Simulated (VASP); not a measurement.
# GaS monolayer and its bilayer, part 6 of 9

Aim: relax GaS monolayer, place its levels against the vacuum, then find how two sheets stack and bind.

VASP 6.6.1, plane waves and PAW; the level of theory is named at each step.

So far. Step 6 (The slab in a field, field 0.1): Energy at zero smearing: -41.42191 eV. Step 7 (With spin-orbit coupling): On this path the gap is indirect, 2.83 eV, with the valence top between K and Γ and the conduction bottom at M. The least direct gap is 3.30 eV.

## (8) A rigid stacking

This step: r2SCAN with rVV10; plane waves and PAW (Ga, S) (VASP 6.6.1).

System of this step: bilayer of GaS monolayer. The cell holds 8 atoms: 4 Ga and 4 S. Its edges and angles: a = 3.583 Å, b = 3.583 Å, c = 29.306 Å, α = 90.0°, β = 90.0°, γ = 120.0°. upper sheet same orientation, shifted by (0.00, 0.00). Vacuum lies along c.

Two rigid sheets are set at a typed distance in several high-symmetry stackings, to find where to start. The upper sheet is shifted or turned in the plane and never flipped over.

INCAR

```
SYSTEM = GaS
PREC = Normal
ENCUT = 350
EDIFF = 1E-05
NELM = 120
ISMEAR = 0
SIGMA = 0.03
LREAL = .FALSE.
ALGO = Normal
METAGGA = R2SCAN
LUSE_VDW = .TRUE.
IVDW_NL = 2
BPARAM = 11.95
CPARAM = 0.0093
LASPH = .TRUE.
NBANDS = 26
LORBIT = 11
LWAVE = .FALSE.
LCHARG = .FALSE.
KPAR = 4
IDIPOL = 3
LDIPOL = .TRUE.
DIPOL = 0.5 0.5 0.5
```

POSCAR

```
GaS
1.0
    3.5826026901      0.0000000000      0.0000000000
   -1.7913013451      3.1026249413      0.0000000000
    0.0000000000      0.0000000000     29.3060749880
Ga S
4 4
Direct
    0.3333333300      0.6666666700      0.3270138000
    0.3333333300      0.6666666700      0.4101384000
    0.3333333300      0.6666666700      0.5898616000
    0.3333333300      0.6666666700      0.6729862000
    0.6666666700      0.3333333300      0.2900422500
    0.6666666700      0.3333333300      0.4471099400
    0.6666666700      0.3333333300      0.5528900600
    0.6666666700      0.3333333300      0.7099577500
```

KPOINTS

```
Automatic mesh
0
Gamma
12 12 1
0 0 0
```

The projector-augmented-wave data sets are Ga and S (PBE family, release 64).

Started as:

```console
mpirun -np 4 vasp_std
```

What it wrote:

```text
[banner, memory and clock lines left out]
running    4 mpi-ranks, on    1 nodes
 distrk:  each k-point on    1 cores,    4 groups
 distr:  one band on    1 cores,    1 groups

 POSCAR found type information on POSCAR GaS
 POSCAR found :  2 types and       8 ions
 [... a notice as in an earlier step ...]

 [... a notice as in an earlier step ...]

 LDA part: xc-table for (None), standard interpolation
 POSCAR, INCAR and KPOINTS ok, starting setup
 FFT: planning ... GRIDC
 FFT: planning ... GRID_SOFT
 FFT: planning ... GRID
 WAVECAR not read
 entering main loop
       N       E                     dE             d eps       ncg     rms          rms(c)
Total rVV10 correction in eV:      0.9106783    47.1555796
Total rVV10 correction in eV:      0.9106783    47.1555796
Total rVV10 correction in eV:      0.9106783    47.1555796
Total rVV10 correction in eV:      0.9106783    47.1555796
DAV:   1     0.150136053345E+03    0.15014E+03   -0.10716E+04   988   0.790E+02
DAV:   2    -0.630567139242E+02   -0.21319E+03   -0.20623E+03  1360   0.176E+02
DAV:   3    -0.881340423681E+02   -0.25077E+02   -0.24880E+02  1254   0.667E+01
DAV:   4    -0.889204489827E+02   -0.78641E+00   -0.78446E+00  1328   0.137E+01
DAV:   5    -0.889450464778E+02   -0.24597E-01   -0.24583E-01  1320   0.245E+00    0.140E+01
Total rVV10 correction in eV:      0.9393192    47.1558921
Total rVV10 correction in eV:      0.9393192    47.1558921
Total rVV10 correction in eV:      0.9393192    47.1558921
Total rVV10 correction in eV:      0.9393192    47.1558921
DAV:   6    -0.827812114317E+02    0.61638E+01   -0.23187E+00  1110   0.790E+00    0.110E+01
Total rVV10 correction in eV:      0.9945210    47.1566348
Total rVV10 correction in eV:      0.9945210    47.1566348
Total rVV10 correction in eV:      0.9945210    47.1566348
Total rVV10 correction in eV:      0.9945210    47.1566348
DAV:   7    -0.828381644430E+02   -0.56953E-01   -0.13428E+00  1236   0.521E+00    0.232E+00
Total rVV10 correction in eV:      0.9801966    47.1562756
Total rVV10 correction in eV:      0.9801966    47.1562756
Total rVV10 correction in eV:      0.9801966    47.1562756
Total rVV10 correction in eV:      0.9801966    47.1562756
DAV:   8    -0.827856989724E+02    0.52465E-01   -0.21733E-01  1208   0.219E+00    0.142E+00
Total rVV10 correction in eV:      0.9845986    47.1562305
Total rVV10 correction in eV:      0.9845986    47.1562305
Total rVV10 correction in eV:      0.9845986    47.1562305
Total rVV10 correction in eV:      0.9845986    47.1562305
DAV:   9    -0.827898951057E+02   -0.41961E-02   -0.15895E-02  1318   0.613E-01    0.334E-01
Total rVV10 correction in eV:      0.9881992    47.1561219
Total rVV10 correction in eV:      0.9881992    47.1561219
Total rVV10 correction in eV:      0.9881992    47.1561219
Total rVV10 correction in eV:      0.9881992    47.1561219
DAV:  10    -0.827908129021E+02   -0.91780E-03   -0.17263E-03  1268   0.225E-01    0.110E-01
Total rVV10 correction in eV:      0.9892637    47.1559912
Total rVV10 correction in eV:      0.9892637    47.1559912
Total rVV10 correction in eV:      0.9892637    47.1559912
Total rVV10 correction in eV:      0.9892637    47.1559912
DAV:  11    -0.827915307755E+02   -0.71787E-03   -0.43334E-04  1294   0.112E-01    0.869E-02
Total rVV10 correction in eV:      0.9902240    47.1559156
Total rVV10 correction in eV:      0.9902240    47.1559156
Total rVV10 correction in eV:      0.9902240    47.1559156
Total rVV10 correction in eV:      0.9902240    47.1559156
DAV:  12    -0.827917405333E+02   -0.20976E-03   -0.80455E-05  1278   0.535E-02    0.286E-02
Total rVV10 correction in eV:      0.9906690    47.1558082
Total rVV10 correction in eV:      0.9906690    47.1558082
Total rVV10 correction in eV:      0.9906690    47.1558082
Total rVV10 correction in eV:      0.9906690    47.1558082
DAV:  13    -0.827919501189E+02   -0.20959E-03   -0.47011E-05  1144   0.332E-02    0.238E-02
Total rVV10 correction in eV:      0.9909566    47.1557169
Total rVV10 correction in eV:      0.9909566    47.1557169
Total rVV10 correction in eV:      0.9909566    47.1557169
Total rVV10 correction in eV:      0.9909566    47.1557169
DAV:  14    -0.827921025287E+02   -0.15241E-03   -0.21098E-05  1118   0.233E-02    0.953E-03
Total rVV10 correction in eV:      0.9912365    47.1556083
Total rVV10 correction in eV:      0.9912365    47.1556083
Total rVV10 correction in eV:      0.9912365    47.1556083
Total rVV10 correction in eV:      0.9912365    47.1556083
DAV:  15    -0.827922905744E+02   -0.18805E-03   -0.24746E-05  1110   0.220E-02    0.348E-03
Total rVV10 correction in eV:      0.9913329    47.1555689
Total rVV10 correction in eV:      0.9913329    47.1555689
Total rVV10 correction in eV:      0.9913329    47.1555689
Total rVV10 correction in eV:      0.9913329    47.1555689
DAV:  16    -0.827924074264E+02   -0.11685E-03   -0.14225E-05  1006   0.158E-02    0.554E-03
Total rVV10 correction in eV:      0.9913704    47.1555689
Total rVV10 correction in eV:      0.9913704    47.1555689
Total rVV10 correction in eV:      0.9913704    47.1555689
Total rVV10 correction in eV:      0.9913704    47.1555689
DAV:  17    -0.827924632216E+02   -0.55795E-04   -0.12916E-05   992   0.137E-02    0.509E-03
Total rVV10 correction in eV:      0.9913533    47.1555732
Total rVV10 correction in eV:      0.9913533    47.1555732
Total rVV10 correction in eV:      0.9913533    47.1555732
Total rVV10 correction in eV:      0.9913533    47.1555732
DAV:  18    -0.827924780808E+02   -0.14859E-04   -0.91329E-06   852   0.110E-02    0.169E-03
Total rVV10 correction in eV:      0.9913594    47.1555739
Total rVV10 correction in eV:      0.9913594    47.1555739
Total rVV10 correction in eV:      0.9913594    47.1555739
Total rVV10 correction in eV:      0.9913594    47.1555739
DAV:  19    -0.827924790109E+02   -0.93018E-06   -0.38361E-07   894   0.360E-03
Total rVV10 correction in eV:      0.9913432    47.1555859
Total rVV10 correction in eV:      0.9913432    47.1555859
Total rVV10 correction in eV:      0.9913432    47.1555859
Total rVV10 correction in eV:      0.9913432    47.1555859
Total rVV10 correction in eV:      0.9913411    47.1555944
Total rVV10 correction in eV:      0.9913411    47.1555944
Total rVV10 correction in eV:      0.9913411    47.1555944
Total rVV10 correction in eV:      0.9913411    47.1555944
   1 F= -.82792479E+02 E0= -.82792479E+02  d E =-.439539E-12
```

Wall time 68 s (4 MPI ranks of Intel Xeon 6975P-C (Granite Rapids), shared host); peak memory 1.5 GiB.

Parts of OUTCAR (step 8):

```text
   k-points           NKPTS =     19   k-points in BZ     NKDIM =     19   number of bands    NBANDS=     26

   ENCUT  =  350.0 eV  25.72 Ry    5.07 a.u.   5.46  5.46 44.70*2*pi/ulx,y,z

   NELECT =      36.0000    total number of electrons

 E-fermi :  -1.4711

 k-point     1 :       0.0000    0.0000    0.0000
  band No.  band energies     occupation
    ...
     14      -2.9767      2.00000
     15      -2.9294      2.00000
     16      -2.9294      2.00000
     17      -2.6288      2.00000
     18      -1.6513      2.00000
     19       0.9103      0.00000
     20       1.2834      0.00000
     21       1.9614      0.00000
     22       2.1505      0.00000
     23       3.5810      0.00000
    ...

  Total        0.0105617      0.0105617      2.1937195     -0.0000000      0.0000000      0.0000000
  in kB        0.0519468      0.0519468     10.7896184     -0.0000000      0.0000000      0.0000000
  external PRESSURE =       3.6311706 kB  Pullay stress =       0.0000000 kB

 POSITION                                       TOTAL-FORCE (eV/Angst)
 -----------------------------------------------------------------------------------
     -0.00000      2.06842      9.58349         0.000000     -0.000000     -0.011724
     -0.00000      2.06842     12.01955         0.000000      0.000000     -0.116008
     -0.00000      2.06842     17.28653         0.000000      0.000000      0.116008
     -0.00000      2.06842     19.72258         0.000000     -0.000000      0.011724
      1.79130      1.03421      8.50000        -0.000000     -0.000000      0.006760
      1.79130      1.03421     13.10304        -0.000000     -0.000000     -0.513448
      1.79130      1.03421     16.20304        -0.000000      0.000000      0.513448
      1.79130      1.03421     20.80608        -0.000000     -0.000000     -0.006760
 -----------------------------------------------------------------------------------
    total drift:                                0.000004     -0.000002     -0.000000

  FREE ENERGIE OF THE ION-ELECTRON SYSTEM (eV)
  ---------------------------------------------------
  free  energy   TOTEN  =       -82.7924790109 eV

  energy  without entropy=      -82.7924790109  energy(sigma->0) =      -82.79247901

 vacuum level on the upper side and lower side of the slab         4.247         4.247

[... 2 parts as in an earlier step ...]

[... 14 further parts left out ...]
```

Numbers from this step:

```yaml
electronic_cycles: 19
electrons: 36
free_energy_toten: -82.7925 eV
fermi_energy: -1.471 eV
gap_on_the_k_mesh: 2.142 eV
least_direct_gap_on_the_k_mesh: 2.562 eV
```

Force by atom:

```tsv
atom	x (eV/Å)	y (eV/Å)	z (eV/Å)	size
Ga1	0.000	0.000	-0.012	0.012
Ga2	0.000	0.000	-0.116	0.116
Ga3	0.000	0.000	0.116	0.116
Ga4	0.000	0.000	0.012	0.012
S5	0.000	0.000	0.007	0.007
S6	0.000	0.000	-0.513	0.513
S7	0.000	0.000	0.513	0.513
S8	0.000	0.000	-0.007	0.007
```

Energy at zero smearing: -82.79248 eV.

## (9) A rigid stacking

INCAR is that of step 8.

POSCAR

```
GaS
1.0
    3.5826026901      0.0000000000      0.0000000000
   -1.7913013451      3.1026249413      0.0000000000
    0.0000000000      0.0000000000     29.3060749880
Ga S
4 4
Direct
    0.3333333300      0.6666666700      0.3270138000
    0.3333333300      0.6666666700      0.4101384000
    0.6666666700      0.3333333300      0.5898616000
    0.6666666700      0.3333333300      0.6729862000
    0.6666666700      0.3333333300      0.2900422500
    0.6666666700      0.3333333300      0.4471099400
    0.0000000000      1.0000000000      0.5528900600
    0.0000000000      1.0000000000      0.7099577500
```

KPOINTS is that of step 8.

Started as:

```console
mpirun -np 4 vasp_std
```

What it wrote:

```text
[... set-up lines as in an earlier step ...]
 entering main loop
       N       E                     dE             d eps       ncg     rms          rms(c)
Total rVV10 correction in eV:      0.9097648    47.1555779
Total rVV10 correction in eV:      0.9097648    47.1555779
Total rVV10 correction in eV:      0.9097648    47.1555779
Total rVV10 correction in eV:      0.9097648    47.1555779
DAV:   1     0.150455054173E+03    0.15046E+03   -0.10716E+04   988   0.791E+02
DAV:   2    -0.631823705502E+02   -0.21364E+03   -0.20695E+03  1360   0.177E+02
DAV:   3    -0.882851373290E+02   -0.25103E+02   -0.24901E+02  1274   0.666E+01
DAV:   4    -0.890545916726E+02   -0.76945E+00   -0.76762E+00  1314   0.136E+01
DAV:   5    -0.890800174199E+02   -0.25426E-01   -0.25406E-01  1306   0.247E+00    0.137E+01
Total rVV10 correction in eV:      0.9377598    47.1559825
Total rVV10 correction in eV:      0.9377598    47.1559825
Total rVV10 correction in eV:      0.9377598    47.1559825
Total rVV10 correction in eV:      0.9377598    47.1559825
[...]
Total rVV10 correction in eV:      0.9872611    47.1555687
DAV:  18    -0.830060728698E+02   -0.41527E-04   -0.82053E-06   934   0.988E-03    0.444E-03
Total rVV10 correction in eV:      0.9872417    47.1555736
Total rVV10 correction in eV:      0.9872417    47.1555736
Total rVV10 correction in eV:      0.9872417    47.1555736
Total rVV10 correction in eV:      0.9872417    47.1555736
DAV:  19    -0.830060846638E+02   -0.11794E-04   -0.22495E-06   898   0.652E-03    0.154E-03
Total rVV10 correction in eV:      0.9872346    47.1555791
Total rVV10 correction in eV:      0.9872346    47.1555791
Total rVV10 correction in eV:      0.9872346    47.1555791
Total rVV10 correction in eV:      0.9872346    47.1555791
DAV:  20    -0.830060909395E+02   -0.62757E-05   -0.44514E-07   714   0.445E-03
Total rVV10 correction in eV:      0.9872137    47.1555957
Total rVV10 correction in eV:      0.9872137    47.1555957
Total rVV10 correction in eV:      0.9872137    47.1555957
Total rVV10 correction in eV:      0.9872137    47.1555957
Total rVV10 correction in eV:      0.9872138    47.1555982
Total rVV10 correction in eV:      0.9872138    47.1555982
Total rVV10 correction in eV:      0.9872138    47.1555982
Total rVV10 correction in eV:      0.9872138    47.1555982
   1 F= -.83006091E+02 E0= -.83006091E+02  d E =-.345253E-15
```

Elapsed: 69 s, on 4 MPI ranks; peak memory 1.5 GiB; 3.8 min of CPU time.

Parts of OUTCAR (step 9):

```text
  Total        0.1227012      0.1227012      0.0281259     -0.0000000      0.0000000      0.0000000
  in kB        0.6034953      0.6034953      0.1383346     -0.0000000      0.0000000      0.0000000
  external PRESSURE =       0.4484417 kB  Pullay stress =       0.0000000 kB

 POSITION                                       TOTAL-FORCE (eV/Angst)
 -----------------------------------------------------------------------------------
     -0.00000      2.06842      9.58349         0.000000      0.000000     -0.006244
     -0.00000      2.06842     12.01955         0.000000      0.000000      0.013200
      1.79130      1.03421     17.28653        -0.000000     -0.000000     -0.009776
      1.79130      1.03421     19.72258         0.000000      0.000000      0.005219
      1.79130      1.03421      8.50000         0.000000      0.000000      0.006154
      1.79130      1.03421     13.10304        -0.000000      0.000000     -0.049750
      0.00000      0.00000     16.20304        -0.000000      0.000000      0.046994
      0.00000      0.00000     20.80608         0.000000     -0.000000     -0.005797
 -----------------------------------------------------------------------------------
    total drift:                               -0.000006     -0.000011      0.001690

  FREE ENERGIE OF THE ION-ELECTRON SYSTEM (eV)
  ---------------------------------------------------
  free  energy   TOTEN  =       -83.0060909395 eV

  energy  without entropy=      -83.0060909395  energy(sigma->0) =      -83.00609094

[... 2 parts as in an earlier step ...]

[... 1 further part left out ...]
[key lines of the parts left out:]
E-fermi :  -1.6331
```

Energy at zero smearing: -83.00609 eV.

## (10) A rigid stacking

INCAR is that of step 9.

Edit POSCAR of step 9 so:

```diff
@@ -14,3 +14,3 @@
     0.6666666700      0.3333333300      0.4471099400
-    0.0000000000      1.0000000000      0.5528900600
-    0.0000000000      1.0000000000      0.7099577500
+    0.3333333300      0.6666666700      0.5528900600
+    0.3333333300      0.6666666700      0.7099577500
```

KPOINTS is that of step 9.

Started as:

```console
mpirun -np 4 vasp_std
```

What it wrote:

```text
[... set-up lines as in an earlier step ...]
 entering main loop
       N       E                     dE             d eps       ncg     rms          rms(c)
Total rVV10 correction in eV:      0.9099226    47.1555779
Total rVV10 correction in eV:      0.9099226    47.1555779
Total rVV10 correction in eV:      0.9099226    47.1555779
Total rVV10 correction in eV:      0.9099226    47.1555779
DAV:   1     0.149417491518E+03    0.14942E+03   -0.10715E+04   988   0.790E+02
DAV:   2    -0.637632722491E+02   -0.21318E+03   -0.20661E+03  1374   0.177E+02
DAV:   3    -0.883017478626E+02   -0.24538E+02   -0.24336E+02  1256   0.661E+01
DAV:   4    -0.890555471764E+02   -0.75380E+00   -0.75207E+00  1340   0.134E+01
DAV:   5    -0.890799405467E+02   -0.24393E-01   -0.24384E-01  1310   0.243E+00    0.137E+01
Total rVV10 correction in eV:      0.9378829    47.1559821
Total rVV10 correction in eV:      0.9378829    47.1559821
Total rVV10 correction in eV:      0.9378829    47.1559821
Total rVV10 correction in eV:      0.9378829    47.1559821
[...]
Total rVV10 correction in eV:      0.9872746    47.1555680
DAV:  18    -0.830060881267E+02   -0.35715E-04   -0.59501E-06   900   0.966E-03    0.558E-03
Total rVV10 correction in eV:      0.9872565    47.1555730
Total rVV10 correction in eV:      0.9872565    47.1555730
Total rVV10 correction in eV:      0.9872565    47.1555730
Total rVV10 correction in eV:      0.9872565    47.1555730
DAV:  19    -0.830061003455E+02   -0.12219E-04   -0.34488E-06   836   0.793E-03    0.171E-03
Total rVV10 correction in eV:      0.9872532    47.1555797
Total rVV10 correction in eV:      0.9872532    47.1555797
Total rVV10 correction in eV:      0.9872532    47.1555797
Total rVV10 correction in eV:      0.9872532    47.1555797
DAV:  20    -0.830061061001E+02   -0.57545E-05   -0.58767E-07   774   0.448E-03
Total rVV10 correction in eV:      0.9872349    47.1555944
Total rVV10 correction in eV:      0.9872349    47.1555944
Total rVV10 correction in eV:      0.9872349    47.1555944
Total rVV10 correction in eV:      0.9872349    47.1555944
Total rVV10 correction in eV:      0.9872327    47.1555993
Total rVV10 correction in eV:      0.9872327    47.1555993
Total rVV10 correction in eV:      0.9872327    47.1555993
Total rVV10 correction in eV:      0.9872327    47.1555993
   1 F= -.83006106E+02 E0= -.83006106E+02  d E =-.127102E-13
```

Elapsed: 70 s, on 4 MPI ranks; peak memory 1.5 GiB.

OUTCAR, selected parts (step 10):

```text
  Total        0.1043133      0.1043133      0.0753726     -0.0000000      0.0000000      0.0000000
  in kB        0.5130557      0.5130557      0.3707135     -0.0000000      0.0000000      0.0000000
  external PRESSURE =       0.4656083 kB  Pullay stress =       0.0000000 kB

 POSITION                                       TOTAL-FORCE (eV/Angst)
 -----------------------------------------------------------------------------------
     -0.00000      2.06842      9.58349        -0.000000     -0.000000     -0.006394
     -0.00000      2.06842     12.01955         0.000000      0.000000      0.008392
      1.79130      1.03421     17.28653        -0.000000      0.000000     -0.008392
      1.79130      1.03421     19.72258         0.000000     -0.000000      0.006394
      1.79130      1.03421      8.50000        -0.000000      0.000000      0.006323
      1.79130      1.03421     13.10304         0.000000      0.000000     -0.055298
     -0.00000      2.06842     16.20304        -0.000000     -0.000000      0.055298
     -0.00000      2.06842     20.80608         0.000000     -0.000000     -0.006323
 -----------------------------------------------------------------------------------
    total drift:                                0.000000     -0.000000      0.000000

  FREE ENERGIE OF THE ION-ELECTRON SYSTEM (eV)
  ---------------------------------------------------
  free  energy   TOTEN  =       -83.0061061001 eV

  energy  without entropy=      -83.0061061001  energy(sigma->0) =      -83.00610610

[... 2 parts as in an earlier step ...]

[... 1 further part left out ...]
[key lines of the parts left out:]
E-fermi :  -1.6475
```

Energy at zero smearing: -83.00611 eV.

(Part 6 of 9 ends here.)

[Lines on the potential files, build, host, timing and source positions are cut from VASP's logs without a mark.]

[Logs are printed without paths, hosts, clocks, repeated set-up lines and the standing remarks that a program may print on its own settings, such as how far it seeks lower states.]

[Hosts, paths, dates, database ids (printed as entryN), source tags and the programs' standing remarks are cut or masked in the printed files.]

[Runs that stopped without an error message from VASP are left out.]

[In band tables of VASP the shares of atoms and orbitals are scaled to a sum of 1 inside the atoms' spheres.]
